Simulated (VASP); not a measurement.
Here is the system:

```
CELL_PARAMETERS angstrom
      0.00000     2.15853     2.15853
      2.11536     0.00000     2.15853
      2.11536     2.15853     0.00000
ATOMIC_POSITIONS crystal
  Be 0.25000 0.25000 0.25000
  Be 0.75000 0.75000 0.75000
  C  0.00000 0.00000 0.00000
```

These are PBEsol GGA, VASP's PBE PAW potentials (set 64) (plane waves; VASP) values and carry that method's errors. Run with 600 eV cut-off, 8×8×8 Γ-centred mesh, Gaussian smearing of 0.050 eV, potentials Be C.

### Question
Give the stress tensor in GPa (positive for a compressed cell).

### Answer

```
11.65   0.00   0.00
 0.00   0.12   0.00
 0.00   0.00   0.12
```
The pressure is its mean diagonal, 3.96 GPa.

The compound is Be2C in the antifluorite structure. This cell was strained or had an atom moved on purpose.
